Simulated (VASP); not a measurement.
OSZICAR of a VASP run on SiC (space group F-43m):

File OSZICAR:
```
       N       E                     dE             d eps       ncg     rms          rms(c)
DAV:   1    -0.113286600895E+02   -0.11329E+02   -0.23264E+03    64   0.398E+02
DAV:   2    -0.152324569626E+02   -0.39038E+01   -0.25013E+01    64   0.368E+01
DAV:   3    -0.152706017586E+02   -0.38145E-01   -0.38145E-01    64   0.350E+00
DAV:   4    -0.152706761777E+02   -0.74419E-04   -0.74419E-04    64   0.153E-01
DAV:   5    -0.152706763147E+02   -0.13700E-06   -0.13700E-06    64   0.485E-03    0.971E+00
DAV:   6    -0.135012451245E+02    0.17694E+01   -0.49787E+00    48   0.126E+01    0.466E+00
DAV:   7    -0.133000941856E+02    0.20115E+00   -0.70102E-01    64   0.490E+00    0.169E+00
DAV:   8    -0.132803881623E+02    0.19706E-01   -0.31068E-02    48   0.131E+00    0.132E-01
DAV:   9    -0.132805451890E+02   -0.15703E-03   -0.10469E-03    48   0.230E-01    0.974E-02
DAV:  10    -0.132806509881E+02   -0.10580E-03   -0.14324E-04    48   0.873E-02    0.207E-02
DAV:  11    -0.132806529918E+02   -0.20037E-05   -0.11578E-05    56   0.218E-02    0.573E-03
DAV:  12    -0.132806530831E+02   -0.91312E-07   -0.55435E-07    32   0.589E-03
   1 F= -.13280653E+02 E0= -.13280653E+02  d E =-.132807E+02
       N       E                     dE             d eps       ncg     rms          rms(c)
DAV:   1    -0.132592903438E+02    0.21363E-01   -0.43178E+00    48   0.156E+01    0.243E+00
DAV:   2    -0.131997218469E+02    0.59568E-01   -0.72293E-02    48   0.194E+00    0.127E+00
DAV:   3    -0.131776813537E+02    0.22040E-01   -0.36281E-02    48   0.126E+00    0.189E-01
DAV:   4    -0.131766053101E+02    0.10760E-02   -0.17708E-03    48   0.283E-01    0.161E-01
DAV:   5    -0.131765387822E+02    0.66528E-04   -0.79850E-05    56   0.652E-02    0.814E-02
DAV:   6    -0.131765403261E+02   -0.15439E-05   -0.30478E-06    48   0.130E-02    0.871E-03
DAV:   7    -0.131765397663E+02    0.55979E-06   -0.24880E-07    24   0.305E-03
   2 F= -.13176540E+02 E0= -.13176540E+02  d E =0.104113E+00
       N       E                     dE             d eps       ncg     rms          rms(c)
DAV:   1    -0.133653672479E+02   -0.18883E+00   -0.16144E+00    48   0.920E+00    0.148E+00
DAV:   2    -0.133419251234E+02    0.23442E-01   -0.30260E-02    48   0.122E+00    0.803E-01
DAV:   3    -0.133332874126E+02    0.86377E-02   -0.13768E-02    48   0.757E-01    0.106E-01
DAV:   4    -0.133328052230E+02    0.48219E-03   -0.78024E-04    48   0.177E-01    0.921E-02
DAV:   5    -0.133327731307E+02    0.32092E-04   -0.29066E-05    48   0.405E-02    0.448E-02
DAV:   6    -0.133327716208E+02    0.15098E-05   -0.17390E-06    48   0.934E-03    0.457E-03
DAV:   7    -0.133327718355E+02   -0.21462E-06   -0.89236E-08    24   0.184E-03
   3 F= -.13332772E+02 E0= -.13332772E+02  d E =-.521188E-01
       N       E                     dE             d eps       ncg     rms          rms(c)
DAV:   1    -0.133328153854E+02   -0.43765E-04   -0.34059E-04    48   0.134E-01    0.208E-02
DAV:   2    -0.133328099946E+02    0.53908E-05   -0.58523E-06    48   0.170E-02    0.110E-02
DAV:   3    -0.133328091810E+02    0.81357E-06   -0.28412E-06    48   0.109E-02
   4 F= -.13332809E+02 E0= -.13332809E+02  d E =-.521561E-01
```

**Question.** Which electronic solver shows in the log?

**Answer.** It is blocked Davidson (ALGO = Normal, or the opening steps of other solvers). The INCAR had ALGO = Normal.

**Question.** The run used ENCUT = 200 eV and a 2×2×2 Γ-centred k-mesh. Can the final energy be trusted as converged?

**Answer.** No. The electronic and ionic loops met their thresholds, but the energy isn't converged in the basis: a cut-off of 200 eV is far too low for carbon. The run stopped with EDIFF = 1E-6, NELM = 100, NSW = 50 and EDIFFG = -0.01 after 4 ionic steps (PBEsol GGA, plane waves, VASP's PBE PAW potentials (set 64)). At this cut-off the stress carries a Pulay error, which pulls relaxed volumes low.  Energy and stress use the plane-wave basis of the starting cell.

The structure comes from a computed database's SiC entry; how it stands against other phases isn't given here. This run relaxes it. Symmetry was kept, so distortions that lower it aren't found. The k-mesh is coarse (spacing up to 1.28 per Å, 2π included), so the numbers may not be converged in it. The run is one of a series of settings (EDIFFG = -0.01, ENCUT = 200, IBRION = 2, ISIF = 3, NSW = 50, KPOINTS 2×2×2 Γ-centred mesh against the base run), some of them coarse on purpose.
